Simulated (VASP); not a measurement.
**A slab model of 1T-GeClI monolayer**

How does 1T-GeClI monolayer behave as a surface?

Calculated with VASP 6.6.1; PBE; plane waves and PAW (I, Ge, Cl).

**1. Starting point**

The cell holds 3 atoms: 1 I, 1 Ge and 1 Cl. Cell: a = 3.684 Å, b = 3.684 Å, c = 20.301 Å, α = 90.0°, β = 90.0°, γ = 120.0°. Vacuum lies along c.

**2. Surface relaxation**

The sheet's cell relaxes in its plane with the atoms, while the vacuum is kept.

File INCAR:

```
SYSTEM = GeICl
PREC = Normal
ENCUT = 400
EDIFF = 1E-05
NELM = 120
ISMEAR = -1
SIGMA = 0.05
LREAL = .FALSE.
ALGO = Fast
GGA = PE
NBANDS = 15
LORBIT = 11
LWAVE = .FALSE.
LCHARG = .FALSE.
KPAR = 2
IBRION = 2
NSW = 40
ISIF = 3
EDIFFG = -0.02
POTIM = 0.4
IDIPOL = 3
LDIPOL = .TRUE.
DIPOL = 0.5 0.5 0.504
LATTICE_CONSTRAINTS = .TRUE. .TRUE. .FALSE.
```

File POSCAR:

```
GeICl
1.0
    3.6842700000      0.0000000000      0.0000000000
   -1.8421350000      3.1906714144      0.0000000000
    0.0000000000      0.0000000000     20.3008001343
I Ge Cl
1 1 1
Direct
    0.6666666667      0.3333333333      0.4433322795
    0.0000000000      0.0000000000      0.5126090043
    0.3333333333      0.6666666667      0.5566677205
```

File KPOINTS:

```
Automatic mesh
0
Gamma
12 12 1
0 0 0
```

Potentials, in the order of the species: I, Ge and Cl (PBE family, release 64).

Run with:

```console
$ mpirun -np 2 vasp_std
```

What it wrote:

```text
[banner, memory and clock lines left out]
running    2 mpi-ranks, on    1 nodes
 distrk:  each k-point on    1 cores,    2 groups
 distr:  one band on    1 cores,    1 groups

 POSCAR found type information on POSCAR I GeCl
 POSCAR found :  3 types and       3 ions
 LDA part: xc-table for (Slater+PW92), standard interpolation
 POSCAR, INCAR and KPOINTS ok, starting setup
 FFT: planning ... GRIDC
 FFT: planning ... GRID_SOFT
 FFT: planning ... GRID
 WAVECAR not read
 entering main loop
       N       E                     dE             d eps       ncg     rms          rms(c)
DAV:   1     0.138437112929E+03    0.13844E+03   -0.51496E+03   570   0.701E+02
DAV:   2     0.102866237123E+02   -0.12815E+03   -0.12047E+03   940   0.148E+02
DAV:   3    -0.573579814089E+01   -0.16022E+02   -0.15890E+02   773   0.663E+01
DAV:   4    -0.611157503805E+01   -0.37578E+00   -0.37518E+00   753   0.125E+01
DAV:   5    -0.612135261247E+01   -0.97776E-02   -0.97770E-02   875   0.206E+00    0.144E+01
RMM:   6    -0.597572993936E+01    0.14562E+00   -0.20729E-01   570   0.218E+00    0.782E+00
RMM:   7    -0.595124977464E+01    0.24480E-01   -0.11684E-01   570   0.178E+00    0.166E+00
RMM:   8    -0.595054448931E+01    0.70529E-03   -0.11454E-02   574   0.695E-01    0.319E-01
RMM:   9    -0.594964214562E+01    0.90234E-03   -0.35535E-03   573   0.378E-01    0.614E-02
RMM:  10    -0.594966412540E+01   -0.21980E-04   -0.55026E-04   613   0.156E-01    0.478E-02
RMM:  11    -0.594970390474E+01   -0.39779E-04   -0.11447E-04   566   0.706E-02    0.187E-02
RMM:  12    -0.594976437705E+01   -0.60472E-04   -0.31770E-05   468   0.344E-02    0.109E-02
RMM:  13    -0.594987687561E+01   -0.11250E-03   -0.22914E-05   453   0.239E-02    0.744E-03
RMM:  14    -0.594992683656E+01   -0.49961E-04   -0.59243E-06   404   0.130E-02    0.328E-03
RMM:  15    -0.595000420536E+01   -0.77369E-04   -0.12929E-05   413   0.141E-02    0.201E-03
RMM:  16    -0.595002125748E+01   -0.17052E-04   -0.36268E-06   372   0.821E-03    0.134E-03
RMM:  17    -0.595002972430E+01   -0.84668E-05   -0.92817E-07   313   0.533E-03
   1 F= -.59500297E+01 E0= -.59500288E+01  d E =-.595003E+01
 curvature:   0.00 expect dE= 0.000E+00 dE for cont linesearch  0.000E+00
 trial: gam= 0.00000 g(F)=  0.246E+01 g(S)=  0.760E+01 ort = 0.000E+00 (trialstep = 0.100E+01)
 search vector abs. value=  0.101E+02
 bond charge predicted
       N       E                     dE             d eps       ncg     rms          rms(c)
DAV:   1    -0.195525790271E+02   -0.13603E+02   -0.36380E+02   570   0.949E+01    0.196E+01
RMM:   2    -0.115011155397E+02    0.80515E+01   -0.25611E+01   570   0.315E+01    0.126E+01
RMM:   3    -0.979670487046E+01    0.17044E+01   -0.60872E+00   570   0.147E+01    0.797E+00
RMM:   4    -0.930036167356E+01    0.49634E+00   -0.19399E+00   570   0.798E+00    0.323E+00
RMM:   5    -0.926543326118E+01    0.34928E-01   -0.52248E-01   570   0.430E+00    0.139E+00
RMM:   6    -0.927695715773E+01   -0.11524E-01   -0.10706E-01   585   0.211E+00    0.303E-01
RMM:   7    -0.927998670157E+01   -0.30295E-02   -0.29419E-02   602   0.107E+00    0.155E-01
RMM:   8    -0.928063373760E+01   -0.64704E-03   -0.61919E-03   633   0.465E-01    0.165E-01
RMM:   9    -0.928074409467E+01   -0.11036E-03   -0.11201E-03   635   0.163E-01    0.164E-01
RMM:  10    -0.928069806944E+01    0.46025E-04   -0.86226E-05   502   0.493E-02    0.211E-01
RMM:  11    -0.928204000639E+01   -0.13419E-02   -0.39507E-03   574   0.279E-01    0.578E-01
RMM:  12    -0.928140739453E+01    0.63261E-03   -0.39398E-04   570   0.108E-01    0.325E-01
RMM:  13    -0.928136587274E+01    0.41522E-04   -0.88281E-05   551   0.485E-02    0.283E-01
RMM:  14    -0.928129362302E+01    0.72250E-04   -0.20115E-04   566   0.662E-02    0.122E-01
RMM:  15    -0.928141450027E+01   -0.12088E-03   -0.35278E-04   573   0.873E-02    0.757E-02
RMM:  16    -0.928146284997E+01   -0.48350E-04   -0.28023E-05   459   0.315E-02    0.476E-02
RMM:  17    -0.928153263051E+01   -0.69781E-04   -0.62474E-05   515   0.322E-02    0.333E-02
RMM:  18    -0.928153603613E+01   -0.34056E-05   -0.62191E-06   393   0.121E-02
   2 F= -.92815360E+01 E0= -.92815360E+01  d E =-.333151E+01
[... from here on, the cycles between the ionic steps are left out ...]
   3 F= -.93277000E+01 E0= -.93277000E+01  d E =-.337767E+01
   4 F= -.93327220E+01 E0= -.93327220E+01  d E =-.338269E+01
   5 F= -.93317871E+01 E0= -.93317871E+01  d E =-.338176E+01
   6 F= -.93531737E+01 E0= -.93531737E+01  d E =-.213866E-01
   7 F= -.94087236E+01 E0= -.94087236E+01  d E =-.769365E-01
   8 F= -.94746550E+01 E0= -.94746550E+01  d E =-.142868E+00
   9 F= -.93650566E+01 E0= -.93650566E+01  d E =-.332695E-01
  10 F= -.94813023E+01 E0= -.94813023E+01  d E =-.149515E+00
  11 F= -.94883461E+01 E0= -.94883461E+01  d E =-.704372E-02
  12 F= -.94953228E+01 E0= -.94953228E+01  d E =-.140205E-01
  13 F= -.94953194E+01 E0= -.94953194E+01  d E =-.140170E-01
  14 F= -.94960697E+01 E0= -.94960697E+01  d E =-.750350E-03
 trial-energy change:   -0.000750  1 .order   -0.000777   -0.001739    0.000185
 step:   2.4869(harm=  2.4869)  dis= 0.00912  next Energy=    -9.496106 (dE=-0.786E-03)
 bond charge predicted
       N       E                     dE             d eps       ncg     rms          rms(c)
DAV:   1    -0.949612555229E+01   -0.51638E-04   -0.12858E-03   766   0.195E-01    0.321E-02
RMM:   2    -0.949610086700E+01    0.24685E-04   -0.64470E-05   566   0.481E-02    0.148E-02
RMM:   3    -0.949609904237E+01    0.18246E-05   -0.13527E-05   346   0.216E-02
  15 F= -.94960990E+01 E0= -.94960990E+01  d E =-.779657E-03
 curvature:  -1.36 expect dE=-0.237E-04 dE for cont linesearch -0.833E-05
 trial: gam= 0.00000 g(F)=  0.152E-04 g(S)=  0.226E-05 ort =-0.651E-04 (trialstep = 0.270E+01)
 search vector abs. value=  0.175E-04
 reached required accuracy - stopping structural energy minimisation
```

Wall time 2.4 min (2 MPI ranks of AMD EPYC 7R43, shared host); peak memory 0.38 GiB.

The logs omit lines about the potential files and the build; timing stands in the text.

Parts of OUTCAR (step 2):

```text
ion  position               nearest neighbor table
   1  0.667  0.333  0.443-   2 2.55   2 2.55   2 2.55
   2  0.000  0.000  0.513-   3 2.31   3 2.31   3 2.31   1 2.55   1 2.55   1 2.55
   3  0.333  0.667  0.557-   2 2.31   2 2.31   2 2.31

  LATTYP: Found a hexagonal cell.
 ALAT       =     3.6842700000
 C/A-ratio  =     5.5101282301

 Subroutine GETGRP returns: Found  6 space group operations
 (whereof  6 operations were pure point group operations)

The static configuration has the point symmetry C_3v.

 Found     19 irreducible k-points:

   k-points           NKPTS =     19   k-points in BZ     NKDIM =     19   number of bands    NBANDS=     15

   dimension x,y,z NGX =    18 NGY =   18 NGZ =  100
   dimension x,y,z NGXF=    36 NGYF=   36 NGZF=  200

   ENCUT  =  400.0 eV  29.40 Ry    5.42 a.u.   6.01  6.01 33.11*2*pi/ulx,y,z

   NELECT =      18.0000    total number of electrons

 k-points in reciprocal lattice and weights: Automatic mesh
   0.00000000  0.00000000  0.00000000       0.007
   0.08333333 -0.00000000  0.00000000       0.042
   0.16666667 -0.00000000  0.00000000       0.042
   0.25000000 -0.00000000  0.00000000       0.042
   0.33333333 -0.00000000  0.00000000       0.042
   0.41666667 -0.00000000  0.00000000       0.042
   0.50000000 -0.00000000  0.00000000       0.021
   0.08333333  0.08333333  0.00000000       0.042
   0.16666667  0.08333333  0.00000000       0.083
[...]
0.33333333  0.25000000  0.00000000       0.083
   0.33333333  0.33333333  0.00000000       0.014

 dipolmoment           0.000000      0.000000      0.053359 electrons x Angstroem

 average (electrostatic) potential at core
       1 -98.8525       2 -40.2550       3 -98.5308

 E-fermi :  -2.8882

 k-point     1 :       0.0000    0.0000    0.0000
  band No.  band energies     occupation
    ...
      5      -6.0316      2.00000
      6      -5.4789      2.00000
      7      -4.5975      2.00000
      8      -4.3413      2.00000
      9      -4.3413      2.00000
     10      -1.4657      0.00000
     11      -0.5656      0.00000
     12      -0.5656      0.00000
     13       1.7065      0.00000
     14       2.3916      0.00000
    ...

 k-point     2 :       0.0833   -0.0000    0.0000
  band No.  band energies     occupation
    ...
      5      -6.0811      2.00000
      6      -5.4597      2.00000
      7      -4.8433      2.00000
      8      -4.3848      2.00000
      9      -4.2479      2.00000
     10      -1.2503      0.00000
     11      -0.5671      0.00000
     12      -0.4816      0.00000
     13       1.8014      0.00000
     14       2.4708      0.00000
    ...

 k-point     3 :       0.1667   -0.0000    0.0000
  band No.  band energies     occupation
    ...
      5      -6.2103      2.00000
      6      -5.5379      2.00000
      7      -5.2794      2.00000
      8      -4.4963      2.00000
      9      -4.0947      2.00000
     10      -1.1071      0.00000
     11      -0.2722      0.00000
     12      -0.2202      0.00000
     13       2.0351      0.00000
     14       2.6753      0.00000
    ...

  Total       -0.0093780     -0.0093780      0.0053703      0.0000000      0.0000000      0.0000000
  in kB       -0.0500259     -0.0500259      0.0286471      0.0000000      0.0000000      0.0000000
  external PRESSURE =      -0.0238015 kB  Pullay stress =       0.0000000 kB

  energy-cutoff  :      400.00
  volume of cell :      300.35
      direct lattice vectors                 reciprocal lattice vectors
     4.133243253 -0.000000000  0.000000000     0.241940757  0.139684561  0.000000000
    -2.066621626  3.579493657  0.000000000     0.000000000  0.279369122  0.000000000
     0.000000000  0.000000000 20.300800134     0.000000000  0.000000000  0.049259142

 POSITION                                       TOTAL-FORCE (eV/Angst)
 -----------------------------------------------------------------------------------
      2.06662      1.19316      8.56569        -0.000000      0.000000      0.004939
     -0.00000      0.00000     10.40490         0.000000     -0.000000     -0.015849
     -0.00000      2.38633     11.73658         0.000000     -0.000000      0.010910
 -----------------------------------------------------------------------------------
    total drift:                                0.000003      0.000003     -0.003351

  FREE ENERGIE OF THE ION-ELECTRON SYSTEM (eV)
  ---------------------------------------------------
  free  energy   TOTEN  =        -9.4960990424 eV

  energy  without entropy=       -9.4960990423  energy(sigma->0) =       -9.49609904

 reached required accuracy - stopping structural energy minimisation

 vacuum level on the upper side and lower side of the slab         2.820         2.165

 total charge
# of ion       s       p       d       tot
------------------------------------------
    1        1.516   2.747   0.016   4.279
    2        1.415   0.553   0.051   2.018
    3        1.608   3.467   0.000   5.075
--------------------------------------------------
tot          4.539   6.767   0.067  11.373

[... 3 further parts left out ...]
```

The gap is read on the k-mesh alone, so it is an upper bound where the band edges lie off the mesh. After so large a change of volume the plane waves of the start cell no longer fit, so the final stress carries a basis-set error. The data set Ge keeps the semicore shell frozen, which is cheaper and a little less accurate. The run keeps the 6 symmetry operations of its start, so it cannot find a distortion of lower symmetry.

The steps of the relaxation:

```
step  energy less that of the first step (eV)  largest force (eV/Å)  pressure (GPa)  volume (Å³)
   1                                   0.0000                6.1696           10.61       238.64
   2                                  -3.3315                0.2339           -0.58       355.81
   3                                  -3.3777                0.6370            0.25       332.60
   4                                  -3.3827                0.5368            0.02       337.70
   5                                  -3.3818                0.5773            0.12       335.55
   6                                  -3.4031                0.5444            0.14       332.33
   7                                  -3.4587                0.4451            0.19       322.76
   8                                  -3.5246                0.3740            0.28       304.05
   9                                  -3.4150                0.7560            0.60       268.29
  10                                  -3.5313                0.3551            0.34       296.97
  11                                  -3.5383                0.1590           -0.28       305.10
  12                                  -3.5453                0.0861           -0.03       301.66
  13                                  -3.5453                0.0855           -0.03       301.75
  14                                  -3.5460                0.0244           -0.01       300.20
  15                                  -3.5461                0.0158            0.00       300.35
```

```csv
cell as run,before,after,change
a (Å),3.684,4.133,+12.2 %
b (Å),3.684,4.133,+12.2 %
```

The atoms that moved most (Å, along periodic axes as changes of fractional coordinates times the final cell, across vacuum about the mean position):

```csv
atom,dx,dy,dz,length
Cl3,0.000,0.000,0.436,0.436
I1,0.000,0.000,-0.434,0.434
```

The relaxed structure:

```
I Ge Cl
1.0
     4.13324    0.00000    0.00000
    -2.06662    3.57949    0.00000
     0.00000    0.00000   20.30080
I Ge Cl
1 1 1
Cartesian
  2.0666 1.1932 8.5657
  0.0000 0.0000 10.4049
  0.0000 2.3863 11.7366
```

Numbers from this step:

| Property | Result |
| --- | --- |
| electronic cycles | 136 |
| electrons | 18 |
| free energy (TOTEN) | -9.496 eV |
| Fermi energy | -2.888 eV |
| metallic | no |
| dipole moment | 0, 0, 0.05336 e·Å |
| gap on the k-mesh | 2.565 eV |
| least direct gap on the k-mesh | 2.876 eV |

The run ended after 15 ionic steps, 3.546 eV below its first step, once forces and stress met EDIFFG = -0.02.

VASP counts the dipole in electrons times Å, so a positive number points the physical dipole along −c.

(Part 1 of 3 ends here.)

[Lines on the potential files, build, host, timing and source positions are cut from VASP's logs without a mark.]

[Logs are printed without paths, hosts, clocks, repeated set-up lines and the standing remarks that a program may print on its own settings, such as how far it seeks lower states.]

[Hosts, paths, dates, database ids (printed as entryN), source tags and the programs' standing remarks are cut or masked in the printed files.]

[Runs that stopped without an error message from VASP are left out.]

[In band tables of VASP the shares of atoms and orbitals are scaled to a sum of 1 inside the atoms' spheres.]
